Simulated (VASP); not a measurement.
Here is the system:

```xyz
12
Lattice="4.7413 0.0000 0.0000 0.0000 6.7052 0.0000 0.0000 0.0000 29.4631" Properties=species:S:1:pos:R:3 pbc="T T T"
K      0.0000     0.0000     8.8049
K      2.3707     3.3526    11.1756
K      0.0000     0.0000    13.5462
K      2.3707     3.3526    15.9169
K      0.0000     0.0000    18.2876
K      2.3707     3.3526    20.6582
Br     2.3707     0.0000    11.1756
Br     0.0000     3.3526     8.8049
Br     2.3707     0.0000    15.9169
Br     0.0000     3.3526    13.5462
Br     2.3707     0.0000    20.6582
Br     0.0000     3.3526    18.2876
```

Method: PBE GGA, VASP's PBE PAW potentials (set 64) (plane waves; VASP). Numerical set-up: PREC = Normal, EDIFF = 1E-5, 400 eV cut-off, 4×3×1 Γ-centred mesh, Gaussian smearing of 0.050 eV, potentials K_sv Br.

**Question.** The ions are relaxed. Which structure does the run end with?

**Answer.** 
```xyz
12
Lattice="4.7413 0.0000 0.0000 0.0000 6.7052 0.0000 0.0000 0.0000 29.4631" Properties=species:S:1:pos:R:3 pbc="T T T"
K      0.0000     0.0000     8.9200
K      2.3707     3.3526    11.0801
K      0.0000     0.0000    13.5543
K      2.3707     3.3526    15.9089
K      0.0000     0.0000    18.3830
K      2.3707     3.3526    20.5432
Br     2.3707     0.0000    11.1205
Br     0.0000     3.3526     8.8239
Br     2.3707     0.0000    15.9020
Br     0.0000     3.3526    13.5612
Br     2.3707     0.0000    20.6392
Br     0.0000     3.3526    18.3426
```

**Question.** How much energy does the relaxation gain?

**Answer.** The energy (σ→0) changes by -3.8 meV/atom, in 7 ionic steps.

The cell is a thin slab with vacuum, built from KBr (rock salt): (110) face.
